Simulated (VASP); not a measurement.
OSZICAR of a VASP run on BBi (relaxed from the rock salt structure, space group Fm-3m):

File OSZICAR:
```
       N       E                     dE             d eps       ncg     rms          rms(c)
DAV:   1     0.136012926122E+03    0.13601E+03   -0.11360E+04  1872   0.199E+03
DAV:   2    -0.856775533025E+00   -0.13687E+03   -0.13357E+03  1972   0.411E+02
DAV:   3    -0.919973950218E+01   -0.83430E+01   -0.81326E+01  2332   0.100E+02
DAV:   4    -0.939312036642E+01   -0.19338E+00   -0.19317E+00  2285   0.159E+01
DAV:   5    -0.939873381823E+01   -0.56135E-02   -0.56127E-02  2446   0.251E+00    0.299E+00
DAV:   6    -0.897440134805E+01    0.42433E+00   -0.93799E-01  2408   0.947E+00    0.103E+00
DAV:   7    -0.896098556997E+01    0.13416E-01   -0.12698E-01  2360   0.225E+00    0.497E-01
DAV:   8    -0.895821104247E+01    0.27745E-02   -0.79308E-03  2244   0.140E+00    0.693E-02
DAV:   9    -0.895793194650E+01    0.27910E-03   -0.73748E-04  2644   0.404E-01    0.325E-02
DAV:  10    -0.895790649951E+01    0.25447E-04   -0.18731E-04  2340   0.197E-01    0.107E-02
DAV:  11    -0.895790613473E+01    0.36477E-06   -0.15653E-05  2497   0.467E-02    0.367E-03
DAV:  12    -0.895790533935E+01    0.79539E-06   -0.11842E-06  1444   0.110E-02
   1 F= -.69391997E+01 E0= -.69390582E+01  d E =-.693920E+01
```

Problem. Which electronic solver shows in the log?

Solution. It is blocked Davidson (ALGO = Normal, or the opening steps of other solvers). The INCAR had ALGO = Normal.

Problem. Can the final energy be trusted as converged?

Solution. Self-consistency was reached. It stopped with EDIFF = 1E-6, NELM = 100, NSW = 40 and EDIFFG = -0.02 after 1 ionic step (PBEsol GGA, plane waves, VASP's PBE PAW potentials (set 64)).

The structure was generated: BBi was put into the rock salt type (Fm-3m), which need not be its known phase. This run, too, is under an external pressure of 10 GPa, so F in the last line is the enthalpy: it includes the pressure–volume term, which the energies in the DAV lines leave out.
